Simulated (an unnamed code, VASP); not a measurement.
# Cross-check of SrCoO2 (infinite layer prototype) between VASP and the unnamed code, part 2 of 2

One calculation is typed for both programs; each brings its own data sets. How far apart do they land? The cell is invented: As first built, before any earlier steps moved the atoms or strained the cell (in the runner's words): infinite layer prototype, lattice guessed from radii. It may not be a known or stable phase. The cell is taken from a series of runs on this material, whose earlier steps may have relaxed, scaled, displaced or heated it; both programs get it as it stands.

VASP 6.6.1 and the unnamed code.

So far: The starting structure; the unnamed code: single point, PBE, DFT+U.

### Step 3. VASP: single point, PBE, DFT+U

Level of this step: PBE, DFT+U (Co d 1.4 eV), spin-polarised from a ferromagnetic start; plane waves and PAW (Sr_sv, Co, O); invented cell (VASP).

The same cell, functional, mesh and smearing now go to VASP, with its own data sets.

Lines of VASP's logs that name or quote its potential files are left out.

INCAR

```
SYSTEM = SrCoO2
PREC = Accurate
ENCUT = 520
EDIFF = 1E-06
NELM = 200
ISMEAR = -1
SIGMA = 0.05
LREAL = .FALSE.
ALGO = Normal
GGA = PE
NBANDS = 46
ISPIN = 2
MAGMOM = -0 -0 2.1 2.1 0.12 0.12 0.12 0.12
LDAU = .TRUE.
LDAUTYPE = 2
LDAUL = -1 2 -1
LDAUU = 0 1.4 0
LDAUJ = 0 0 0
LDAUPRINT = 1
LASPH = .TRUE.
LMAXMIX = 4
LORBIT = 11
LWAVE = .FALSE.
LCHARG = .FALSE.
ISIF = 2
GGA_COMPAT = .FALSE.
KPAR = 2
```

POSCAR

```
SrCoO2
1.0
   -3.9370638530     -0.0371764960      0.0000000000
   -0.0371764960     -3.9370638530     -3.4152010440
   -0.0371764960     -3.9370638530      3.4152010440
Sr Co O
2 2 4
Direct
    0.5000000000      0.0000000000      0.5000000000
    0.5000000000      0.5000000000      0.0000000000
    0.0000000000      0.5000000000      0.5000000000
    0.0000000000      0.0000000000      0.0000000000
    0.5000000000      0.5000000000      0.5000000000
    0.5000000000      0.0000000000      0.0000000000
    0.0000000000      0.2500000000      0.2500000000
    0.0000000000      0.7500000000      0.7500000000
```

KPOINTS

```
Automatic mesh
0
Gamma
10 8 8
0 0 0
```

PAW data sets: Sr_sv, Co and O (PBE family, release 64).

Command:

```
$ mpirun -np 2 vasp_std
```

Numbers of over 12 decimals in the logs are rounded to 6 here.

Output:

```text
[banner, memory and clock lines left out]
running    2 mpi-ranks, on    1 nodes
 distrk:  each k-point on    1 cores,    2 groups
 distr:  one band on    1 cores,    1 groups

 POSCAR found type information on POSCAR SrCoO
 POSCAR found :  3 types and       8 ions
 LDA part: xc-table for (Slater+PW92), standard interpolation
 POSCAR, INCAR and KPOINTS ok, starting setup
 FFT: planning ... GRIDC
 FFT: planning ... GRID_SOFT
 FFT: planning ... GRID
 WAVECAR not read
 entering main loop
       N       E                     dE             d eps       ncg     rms          rms(c)
DAV:   1     0.645510054789E+03    0.64551E+03   -0.28058E+04 34224   0.142E+03
DAV:   2     0.204491882544E+02   -0.62506E+03   -0.56769E+03 36440   0.390E+02
DAV:   3    -0.571996629100E+02   -0.77649E+02   -0.74696E+02 40288   0.149E+02
DAV:   4    -0.620246172017E+02   -0.48250E+01   -0.47760E+01 55824   0.316E+01
DAV:   5    -0.622207496065E+02   -0.19613E+00   -0.19584E+00 51574   0.524E+00    0.410E+01
DAV:   6    -0.664755523731E+02   -0.42548E+01   -0.14343E+02 49178   0.989E+01    0.629E+01
DAV:   7    -0.491594506880E+02    0.17316E+02   -0.57597E+01 44618   0.947E+01    0.186E+01
DAV:   8    -0.494328178734E+02   -0.27337E+00   -0.67117E+00 43984   0.133E+01    0.103E+01
DAV:   9    -0.493458471543E+02    0.86971E-01   -0.74880E-01 54084   0.863E+00    0.374E+00
DAV:  10    -0.493829923579E+02   -0.37145E-01   -0.22721E-01 47282   0.255E+00    0.122E+00
DAV:  11    -0.494100964609E+02   -0.27104E-01   -0.15743E-01 53146   0.205E+00    0.916E-01
DAV:  12    -0.494295309865E+02   -0.19435E-01   -0.49805E-02 50528   0.892E-01    0.927E-01
DAV:  13    -0.494270681263E+02    0.24629E-02   -0.13692E-03 39618   0.221E-01    0.921E-01
DAV:  14    -0.494217877299E+02    0.52804E-02   -0.36481E-03 47062   0.251E-01    0.908E-01
DAV:  15    -0.493807386200E+02    0.41049E-01   -0.48756E-01 49268   0.219E+00    0.786E-01
DAV:  16    -0.493713530593E+02    0.93856E-02   -0.44959E-01 51482   0.197E+00    0.579E-01
DAV:  17    -0.493713298106E+02    0.23249E-04   -0.18792E-02 49526   0.102E+00    0.334E-01
DAV:  18    -0.493720708403E+02   -0.74103E-03   -0.57718E-03 48740   0.542E-01    0.165E-01
DAV:  19    -0.493722566232E+02   -0.18578E-03   -0.63726E-03 50912   0.329E-01    0.106E-01
DAV:  20    -0.493721988919E+02    0.57731E-04   -0.18629E-03 45458   0.195E-01    0.453E-02
DAV:  21    -0.493722113797E+02   -0.12488E-04   -0.97613E-05 49730   0.585E-02    0.359E-02
DAV:  22    -0.493722161063E+02   -0.47266E-05   -0.26051E-04 50560   0.678E-02    0.190E-02
DAV:  23    -0.493722165438E+02   -0.43755E-06   -0.78174E-06 39968   0.214E-02
   1 F= -.49372217E+02 E0= -.49356011E+02  d E =-.324117E-01  mag=     4.9346
```

Parts of OUTCAR (step 3):

```text
ion  position               nearest neighbor table
   1  0.500  0.000  0.500-   5 2.61   6 2.61   7 2.61   8 2.61   6 2.61   5 2.61   7 2.61   8 2.61
                             3 3.24   4 3.24   3 3.24   4 3.24   3 3.29   4 3.29   4 3.29   3 3.29
   2  0.500  0.500  0.000-   5 2.61   6 2.61   7 2.61   8 2.61   5 2.61   6 2.61   7 2.61   8 2.61
                             3 3.24   4 3.24   4 3.24   3 3.24   3 3.29   4 3.29   3 3.29   4 3.29
   3  0.000  0.500  0.500-   5 1.97   7 1.97   8 1.97   5 1.97   1 3.24   1 3.24   2 3.24   2 3.24
                             1 3.29   2 3.29   2 3.29   1 3.29
   4  0.000  0.000  0.000-   6 1.97   7 1.97   8 1.97   6 1.97   2 3.24   1 3.24   2 3.24   1 3.24
                             1 3.29   2 3.29   1 3.29   2 3.29
   5  0.500  0.500  0.500-   3 1.97   3 1.97   1 2.61   2 2.61   1 2.61   2 2.61
   6  0.500  0.000  0.000-   4 1.97   4 1.97   1 2.61   1 2.61   2 2.61   2 2.61
   7  0.000  0.250  0.250-   3 1.97   4 1.97   1 2.61   2 2.61   1 2.61   2 2.61
   8  0.000  0.750  0.750-   3 1.97   4 1.97   1 2.61   2 2.61   1 2.61   2 2.61

  LATTYP: Found a base centered monoclinic cell.
 ALAT       =     7.8744787445
 B/A-ratio  =     0.8674100610
 C/A-ratio  =     0.5000000000
 COS(beta)  =    -0.0188837077

 Subroutine GETGRP returns: Found  4 space group operations
 (whereof  4 operations were pure point group operations)

The static configuration has the point symmetry C_2h.

 Found    186 irreducible k-points:

   k-points           NKPTS =    186   k-points in BZ     NKDIM =    186   number of bands    NBANDS=     46

   dimension x,y,z NGX =    30 NGY =   40 NGZ =   40
   dimension x,y,z NGXF=    60 NGYF=   80 NGZF=   80

   ENCUT  =  520.0 eV  38.22 Ry    6.18 a.u.   7.32  9.69  9.69*2*pi/ulx,y,z

   NELECT =      62.0000    total number of electrons

 k-points in reciprocal lattice and weights: Automatic mesh
   0.00000000  0.00000000  0.00000000       0.002
   0.10000000 -0.00000000 -0.00000000       0.003
   0.20000000 -0.00000000 -0.00000000       0.003
   0.30000000 -0.00000000 -0.00000000       0.003
   0.40000000 -0.00000000 -0.00000000       0.003
   0.50000000 -0.00000000 -0.00000000       0.002
   0.00000000  0.12500000  0.00000000       0.006
   0.10000000  0.12500000  0.00000000       0.006
   0.20000000  0.12500000  0.00000000       0.006
[...]
o =  0.9562  v = -0.0000 -0.8070  0.0000 -0.5906 -0.0000  0.0000  0.0000  0.0000  0.0000  0.0000      0.0000  0.0000  0.0000  0.0000  0.0000  0.0000  0.0000  0.0000  0.0000  0.0000
  o =  0.9725  v = -0.9999  0.0000 -0.0112  0.0000  0.0003  0.0000  0.0000  0.0000  0.0000  0.0000      0.0000  0.0000  0.0000  0.0000  0.0000  0.0000  0.0000  0.0000  0.0000  0.0000

 average (electrostatic) potential at core
       1 -34.8324       2 -34.8324       3 -84.1694       4 -84.1694       5 -70.4061
       6 -70.4061       7 -70.4071       8 -70.4071

 E-fermi :   4.8430

 spin component 1
 k-point     1 :       0.0000    0.0000    0.0000
  band No.  band energies     occupation
    ...
     30       2.5576      1.00000
     31       2.7064      1.00000
     32       2.7310      1.00000
     33       3.0030      1.00000
     34       3.9564      1.00000
     35       6.1285      0.00000
     36       8.4369      0.00000
     37       8.8406      0.00000
     38      10.0281      0.00000
     39      10.6290      0.00000
    ...

 k-point     2 :       0.1000   -0.0000   -0.0000
  band No.  band energies     occupation
    ...
     30       2.7492      1.00000
     31       2.7673      1.00000
     32       2.7965      1.00000
     33       3.0276      1.00000
     34       4.1976      1.00000
     35       6.3293      0.00000
     36       7.9447      0.00000
     37       9.0114      0.00000
     38      10.1044      0.00000
     39      11.2307      0.00000
    ...

 k-point     3 :       0.2000   -0.0000   -0.0000
  band No.  band energies     occupation
    ...
     29       2.8358      1.00000
     30       2.8829      1.00000
     31       2.9178      1.00000
     32       3.0168      1.00000
     33       3.0979      1.00000
     34       4.8432      0.49906
     35       6.8631      0.00000
     36       7.1010      0.00000
     37       9.4437      0.00000
     38      10.2570      0.00000
    ...

 k-point     4 :       0.3000   -0.0000   -0.0000
  band No.  band energies     occupation
    ...
     29       3.0305      1.00000
     30       3.1092      1.00000
     31       3.1253      1.00000
     32       3.1802      1.00000
     33       3.1987      1.00000
     34       5.5555      0.00000
     35       6.3220      0.00000
     36       7.5759      0.00000
     37       9.9029      0.00000
     38      10.3513      0.00000
    ...

 k-point     5 :       0.4000   -0.0000   -0.0000
  band No.  band energies     occupation
    ...
     29       3.1621      1.00000
     30       3.1626      1.00000
     31       3.2664      1.00000
     32       3.2948      1.00000
     33       3.4233      1.00000
     34       5.7385      0.00000
     35       6.0670      0.00000
     36       8.2795      0.00000
     37       9.9081      0.00000
     38      10.5776      0.00000
    ...

 k-point     6 :       0.5000   -0.0000   -0.0000
  band No.  band energies     occupation
    ...
     29       3.1983      1.00000
     30       3.3133      1.00000
     31       3.3146      1.00000
     32       3.3522      1.00000
     33       3.5107      1.00000
     34       5.5038      0.00000
     35       6.2507      0.00000
     36       8.6464      0.00000
     37       9.7348      0.00000
     38      10.6627      0.00000
    ...

  Total       -1.5740246     -1.6068211      3.5550253     -1.4669313      0.0000000      0.0000000
  in kB      -23.8215297    -24.3178761     53.8022973    -22.2007629      0.0000000      0.0000000
  external PRESSURE =       1.8876305 kB  Pullay stress =       0.0000000 kB

  energy-cutoff  :      520.00
  volume of cell :      105.87
      direct lattice vectors                 reciprocal lattice vectors
    -3.937063853 -0.037176496  0.000000000    -0.254019038  0.002398624  0.000000000
    -0.037176496 -3.937063853 -3.415201044     0.001199312 -0.127009519 -0.146404265
    -0.037176496 -3.937063853  3.415201044     0.001199312 -0.127009519  0.146404265

 POSITION                                       TOTAL-FORCE (eV/Angst)
 -----------------------------------------------------------------------------------
     -1.98712     -1.98712      1.70760         0.000000      0.000000     -0.000000
     -1.98712     -1.98712     -1.70760         0.000000     -0.000000      0.000000
     -0.03718     -3.93706      0.00000        -0.000000     -0.000000      0.000000
      0.00000      0.00000      0.00000         0.000000     -0.000000      0.000000
     -2.00571     -3.95565      0.00000         0.000000      0.000000      0.000000
     -1.96853     -0.01859      0.00000         0.000000     -0.000000     -0.000000
     -0.01859     -1.96853      0.00000         0.000000     -0.000000     -0.000000
     -0.05576     -5.90560      0.00000        -0.000000     -0.000000     -0.000000
 -----------------------------------------------------------------------------------
    total drift:                               -0.000000     -0.000000      0.000000

  FREE ENERGIE OF THE ION-ELECTRON SYSTEM (eV)
  ---------------------------------------------------
  free  energy   TOTEN  =       -49.3722165438 eV

  energy  without entropy=      -49.3398048060  energy(sigma->0) =      -49.35601067

 total charge
# of ion       s       p       d       tot
------------------------------------------
    1        2.009   5.815   0.250   8.074
    2        2.009   5.815   0.250   8.074
    3        0.385   0.431   7.191   8.007
    4        0.385   0.431   7.191   8.007
    5        1.558   3.430   0.000   4.988
    6        1.558   3.430   0.000   4.988
    7        1.558   3.430   0.000   4.988
    8        1.558   3.430   0.000   4.988
--------------------------------------------------
tot         11.019  26.210  14.883  52.112

 magnetization (x)
# of ion       s       p       d       tot
------------------------------------------
    1       -0.001  -0.001  -0.010  -0.011
    2       -0.001  -0.001  -0.010  -0.011
    3        0.015   0.008   2.154   2.177
    4        0.015   0.008   2.154   2.177
    5        0.011   0.144   0.000   0.155
    6        0.011   0.144   0.000   0.155
    7        0.011   0.143   0.000   0.154
    8        0.011   0.143   0.000   0.154
--------------------------------------------------
tot          0.073   0.590   4.288   4.952

[... 6 further parts left out ...]
```

The run ends at a pressure of 0.19 GPa.

### Step 4. Comparison

Known differences besides the potentials themselves: VASP starts from the moments at which the unnamed code ended; U acts on the PAW sphere in VASP and on atomic orbitals in the unnamed code, so only states and trends compare; the data sets hold 78 valence electrons in the unnamed code (on its default PAW (the set named soft_2) files) and 62 in VASP; the cutoff is 420 eV in the unnamed code and 520 eV in VASP; site moments are counted in spheres of each program's own size. Total energies have different zeros and are not compared.

Compared:

| quantity | unnamed code | VASP | difference |
| --- | --- | --- | --- |
| total moment (μB) | 4.96 | 4.93 | +0.03 |
| moment on Co4 (μB) | 2.10 | 2.18 | -0.08 |
| moment on Co3 (μB) | 2.10 | 2.18 | -0.08 |
| moment on O6 (μB) | 0.12 | 0.15 | -0.04 |
| moment on O5 (μB) | 0.12 | 0.15 | -0.04 |
| moment on O7 (μB) | 0.12 | 0.15 | -0.04 |
| moment on O8 (μB) | 0.12 | 0.15 | -0.04 |

### Step 5. What came out

* difference in total moment (single point, PBE, DFT+U): 0.029 μB

In words: The difference in total moment is 0.029 μB (single point, PBE, DFT+U). The data sets hold unlike numbers of valence electrons (78 in the unnamed code and 62 in VASP), so part of the differences may come from the potentials. How closely two codes agree says nothing of how well the functional describes the real material.

[Lines on the potential files, build, host, timing and source positions are cut from VASP's logs without a mark.]

[Logs are printed without paths, hosts, clocks, repeated set-up lines and the standing remarks that a program may print on its own settings, such as how far it seeks lower states.]

[Hosts, paths, dates, database ids (printed as entryN), source tags and the programs' standing remarks are cut or masked in the printed files.]

[VASP runs that did not converge can be left out without a line of their own.]
